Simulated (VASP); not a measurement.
Computed with PBE GGA, VASP's PBE PAW potentials (set 64) (plane waves; VASP).

A VASP calculation is set up with these files.

File KPOINTS:
```
kpoints
0
G
  14 14 2
```

File POSCAR:
```
Ag, (111) planes slid
1
    2.8920670000     0.0000000000     0.0000000000
   -1.4460330000     2.5046030000     0.0000000000
    0.5422630000     0.3130750000    21.2522630000
Ag
9
Direct
 -0.0000250000  -0.0000130000   0.0001000000
  0.6388640000   0.3194320000   0.1112110000
  0.2777530000   0.6388760000   0.2223220000
  0.9166420000  -0.0416790000   0.3334330000
  0.5555310000   0.2777650000   0.4445440000
  0.1944190000   0.5972100000   0.5556560000
  0.8333080000  -0.0833460000   0.6667670000
  0.4721970000   0.2360990000   0.7778780000
  0.1110860000   0.5555430000   0.8889890000
```

**INCAR**
```
ALGO = Normal
EDIFF = 1E-5
EDIFFG = -0.03
ENCUT = 400
GGA = PE
IBRION = 2
ISIF = 2
ISMEAR = 1
LASPH = .True.
LCHARG = .False.
LMAXMIX = 4
LREAL = Auto
LWAVE = .True.
NELM = 100
NELMIN = 4
NSW = 0
PREC = Normal
SIGMA = 0.1
SYMPREC = 1E-4
SYSTEM = Ag, (111) planes slid
```

POTCAR, in this order: Ag (PBE.64 set). Program: vasp_std.

The run wrote:

### OSZICAR
```
       N       E                     dE             d eps       ncg     rms          rms(c)
DAV:   1     0.618652485552E+03    0.61865E+03   -0.43629E+04 13596   0.135E+03
DAV:   2    -0.904282126325E+01   -0.62770E+03   -0.59795E+03 13740   0.340E+02
DAV:   3    -0.264792707557E+02   -0.17436E+02   -0.17173E+02 14678   0.611E+01
DAV:   4    -0.266118242291E+02   -0.13255E+00   -0.13231E+00 14380   0.502E+00
DAV:   5    -0.266129065736E+02   -0.10823E-02   -0.10823E-02 14447   0.490E-01    0.156E+01
DAV:   6    -0.244224015890E+02    0.21905E+01   -0.76658E+00 13940   0.160E+01    0.101E+01
DAV:   7    -0.243472973075E+02    0.75104E-01   -0.14017E-01 14253   0.193E+00    0.527E+00
DAV:   8    -0.243526296128E+02   -0.53323E-02   -0.22620E-01 14772   0.563E+00    0.726E-01
DAV:   9    -0.243244467947E+02    0.28183E-01   -0.18726E-01 15532   0.466E+00    0.161E-01
DAV:  10    -0.243246177817E+02   -0.17099E-03   -0.36460E-03 14179   0.463E-01    0.760E-02
DAV:  11    -0.243246744195E+02   -0.56638E-04   -0.27235E-04 14468   0.936E-02    0.365E-02
DAV:  12    -0.243246874030E+02   -0.12983E-04   -0.11835E-04  9234   0.127E-01    0.289E-02
DAV:  13    -0.243246919447E+02   -0.45417E-05   -0.16218E-05  8128   0.414E-02
   1 F= -.24324692E+02 E0= -.24324967E+02  d E =0.824972E-03
```

**OUTCAR**
```
------------------------ aborting loop because EDIFF is reached ----------------------------------------
  FORCE on cell =-STRESS in cart. coord.  units (eV):
  Direction    XX          YY          ZZ          XY          YZ          ZX
  --------------------------------------------------------------------------------------
  Total        3.7665794      4.2705848      3.5508500     -0.4364818      0.0377675      0.0654194
  in kB       39.2017348     44.4473119     36.9564700     -4.5428069      0.3930759      0.6808710
  external PRESSURE =      40.2018389 kB  Pullay stress =       0.0000000 kB
  volume of cell :      153.94
      direct lattice vectors                 reciprocal lattice vectors
     2.892067000  0.000000000  0.000000000     0.345773455  0.199632368 -0.011763456
    -1.446033000  2.504603000  0.000000000     0.000000000  0.399264874 -0.005881720
     0.542263000  0.313075000 21.252263000     0.000000000  0.000000000  0.047053813
 POSITION                                       TOTAL-FORCE (eV/Angst)
 -----------------------------------------------------------------------------------
      1.44603      2.50460      0.00213        -0.074985     -0.043293      0.207836
      1.44603      0.83487      2.36349         0.007554      0.004361      0.012605
      0.00000      1.66973      4.72485         0.001267      0.000731      0.001875
      1.44603      2.50460      7.08621        -0.003246     -0.001874      0.000311
      1.44604      0.83487      9.44757        -0.000000     -0.000000      0.000000
     -0.00000      1.66974     11.80895         0.003246      0.001874     -0.000311
      1.44603      2.50460     14.17031        -0.001267     -0.000731     -0.001875
      1.44603      0.83487     16.53167        -0.007554     -0.004361     -0.012605
      0.00000      1.66973     18.89303         0.074985      0.043293     -0.207836
 -----------------------------------------------------------------------------------
    total drift:                                0.000106      0.000659      0.002661
  FREE ENERGIE OF THE ION-ELECTRON SYSTEM (eV)
  ---------------------------------------------------
  free  energy   TOTEN  =       -24.3246919447 eV

  energy  without entropy=      -24.3255169167  energy(sigma->0) =      -24.32496694
```
(Selected blocks of OUTCAR.)

The cell is a supercell, built from Ag (fcc).
